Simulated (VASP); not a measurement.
Data:

```
CELL_PARAMETERS angstrom
      3.97234     0.00000     0.00000
      0.00000     4.49807     0.00000
      0.00000     0.00000    11.40130
ATOMIC_POSITIONS crystal
  Sn 0.25000 0.37291 0.62185
  Sn 0.25000 0.12709 0.12185
  Sn 0.75000 0.62709 0.37815
  Sn 0.75000 0.87291 0.87815
  S  0.25000 0.00881 0.34756
  S  0.25000 0.49119 0.84756
  S  0.75000 0.99119 0.65244
  S  0.75000 0.50881 0.15244
```

The numbers are results of r2SCAN meta-GGA, VASP's PBE PAW potentials (set 64) (plane waves; VASP 6.6.1), not measurements. Numerical set-up: 400 eV cut-off, 6×6×3 Γ-centred mesh, tetrahedra with Blöchl corrections, potentials Sn_d S.

The cores are frozen, which limits the accuracy of field gradients.

Q: Give the principal components of the electric field gradient (V/Å²) and the asymmetry η at each nucleus.

A: 
| atom | Vxx | Vyy | Vzz | η |
|---|---|---|---|---|
| Sn1 | 87.3 | 45.7 | -133.1 | 0.31 |
| Sn2 | 87.3 | 45.7 | -133.1 | 0.31 |
| Sn3 | 87.3 | 45.7 | -133.1 | 0.31 |
| Sn4 | 87.3 | 45.7 | -133.1 | 0.31 |
| S5 | 21.6 | 21.1 | -42.8 | 0.01 |
| S6 | 21.6 | 21.1 | -42.8 | 0.01 |
| S7 | 21.6 | 21.1 | -42.8 | 0.01 |
| S8 | 21.6 | 21.1 | -42.8 | 0.01 |

The compound is SnS in the sg62 structure. It was relaxed first, which changed the volume by +6 %.
